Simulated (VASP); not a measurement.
Level of theory: MS2 meta-GGA, VASP's PBE PAW potentials (set 64) (plane waves; VASP).

A VASP calculation is set up with these files.

File KPOINTS:
```
Automatic
0
Gamma
18 18 18
```

### INCAR
```
SYSTEM = Cu
PREC = Accurate; ENCUT = 520; LREAL = .FALSE.
LASPH = .TRUE.
EDIFF = 1E-7; NELM = 100; ALGO = Normal
LMAXMIX = 4; LMIXTAU = .TRUE.
ISMEAR = 1; SIGMA = 0.1
METAGGA = MS2
ISIF = 2
LWAVE = .FALSE.; LCHARG = .FALSE.
```

**POSCAR**
```
Cu
1
    0.0000000000     1.7564375542     1.7564375542
    1.7564375542     0.0000000000     1.7564375542
    1.7564375542     1.7564375542     0.0000000000
Cu
1
Direct
  0.0000000000   0.0000000000   0.0000000000
```

POTCAR, in this order: Cu (PBE.64 set). Program: vasp_std.

Output of the run:

File OSZICAR:
```
       N       E                     dE             d eps       ncg     rms          rms(c)
DAV:   1     0.269106583200E+02    0.26911E+02   -0.54834E+03  3614   0.198E+03
DAV:   2    -0.123703268548E+02   -0.39281E+02   -0.37151E+02  3521   0.192E+02
DAV:   3    -0.127804985242E+02   -0.41017E+00   -0.40851E+00  4240   0.289E+01
DAV:   4    -0.127824872510E+02   -0.19887E-02   -0.19886E-02  4268   0.174E+00
DAV:   5    -0.127825014159E+02   -0.14165E-04   -0.14165E-04  4174   0.119E-01    0.117E+01
DAV:   6    -0.817447511330E+01    0.46080E+01   -0.72873E+01  3791   0.205E+02    0.934E+00
DAV:   7    -0.559430465728E+01    0.25802E+01   -0.14399E+01  3753   0.934E+01    0.390E-01
DAV:   8    -0.558549269539E+01    0.88120E-02   -0.13087E-01  4596   0.800E+00    0.543E-01
DAV:   9    -0.557828009170E+01    0.72126E-02   -0.54165E-03  4348   0.134E+00    0.241E-01
DAV:  10    -0.557724388376E+01    0.10362E-02   -0.30600E-02  3744   0.448E+00    0.197E-01
DAV:  11    -0.557628537843E+01    0.95851E-03   -0.52330E-03  3760   0.188E+00    0.217E-02
DAV:  12    -0.557626996789E+01    0.15411E-04   -0.13707E-04  4039   0.297E-01    0.766E-03
DAV:  13    -0.557625822852E+01    0.11739E-04   -0.16947E-05  3989   0.941E-02    0.493E-03
DAV:  14    -0.557625230596E+01    0.59226E-05   -0.20643E-06  4011   0.324E-02    0.108E-03
DAV:  15    -0.557625200055E+01    0.30541E-06   -0.62016E-07  3464   0.212E-02    0.676E-04
DAV:  16    -0.557625123470E+01    0.76584E-06   -0.35410E-08  1936   0.500E-03    0.172E-04
DAV:  17    -0.557625068192E+01    0.55278E-06   -0.38876E-09  1830   0.152E-03    0.145E-05
DAV:  18    -0.557625062487E+01    0.57051E-07   -0.11981E-09  1835   0.892E-04
   1 F= -.55762506E+01 E0= -.55762794E+01  d E =0.862142E-04
```

**OUTCAR**
```
------------------------ aborting loop because EDIFF is reached ----------------------------------------
  FORCE on cell =-STRESS in cart. coord.  units (eV):
  Direction    XX          YY          ZZ          XY          YZ          ZX
  --------------------------------------------------------------------------------------
  Total        0.3930459      0.3930459      0.3930459     -0.0000000      0.0000000      0.0000000
  in kB       58.1066383     58.1066383     58.1066383     -0.0000000      0.0000000      0.0000000
  external PRESSURE =      58.1066383 kB  Pullay stress =       0.0000000 kB
  volume of cell :       10.84
      direct lattice vectors                 reciprocal lattice vectors
     0.000000000  1.756437554  1.756437554    -0.284667109  0.284667109  0.284667109
     1.756437554  0.000000000  1.756437554     0.284667109 -0.284667109  0.284667109
     1.756437554  1.756437554  0.000000000     0.284667109  0.284667109 -0.284667109
 POSITION                                       TOTAL-FORCE (eV/Angst)
 -----------------------------------------------------------------------------------
      0.00000      0.00000      0.00000         0.000000      0.000000      0.000000
 -----------------------------------------------------------------------------------
    total drift:                                0.000000     -0.000000      0.000000
  FREE ENERGIE OF THE ION-ELECTRON SYSTEM (eV)
  ---------------------------------------------------
  free  energy   TOTEN  =        -5.5762506249 eV

  energy  without entropy=       -5.5763368391  energy(sigma->0) =       -5.57627936
```
(Selected blocks of OUTCAR.)

OUTCAR:
```
 val. band max:        8.3705028211   @ k =  -0.4444   0.1111   0.0556

 cond. band min:       8.4094070857   @ k =   0.5000   0.3333   0.1667


 Fermi energy:         8.3879343261

 k-point     1 :       0.0000    0.0000    0.0000
  band No.  band energies     occupation
      1      -1.7002      2.00000
      2       5.1675      2.00000
      3       5.1677      2.00000
      4       5.1677      2.00000
      5       6.0436      2.00000
      6       6.0436      2.00000
      7      31.3811      0.00000
      8      35.0280      0.00000
      9      35.0280      0.00000

 k-point     2 :       0.0556    0.0000    0.0000
  band No.  band energies     occupation
      1      -1.5796      2.00000
      2       5.1390      2.00000
      3       5.1916      2.00000
      4       5.1917      2.00000
      5       6.0336      2.00000
      6       6.0336      2.00000
      7      30.9399      0.00000
      8      33.4857      0.00000
      9      34.7015      0.00000

 k-point     3 :       0.1111    0.0000    0.0000
  band No.  band energies     occupation
      1      -1.2217      2.00000
      2       5.0615      2.00000
      3       5.2537      2.00000
      4       5.2540      2.00000
      5       6.0135      2.00000
      6       6.0137      2.00000
      7      28.9013      0.00000
      8      32.4620      0.00000
      9      34.0759      0.00000

 k-point     4 :       0.1667    0.0000    0.0000
  band No.  band energies     occupation
      1      -0.6412      2.00000
      2       4.9588      2.00000
      3       5.3190      2.00000
      4       5.3195      2.00000
      5       6.0166      2.00000
      6       6.0170      2.00000
      7      26.0342      0.00000
      8      32.1076      0.00000
      9      33.4648      0.00000

 k-point     5 :       0.2222    0.0000    0.0000
  band No.  band energies     occupation
      1       0.1297      2.00000
      2       4.8727      2.00000
      3       5.3377      2.00000
...
```

The compound is Cu in the fcc structure. This cell is one point of a volume scan, at 0.97 of the reference volume.
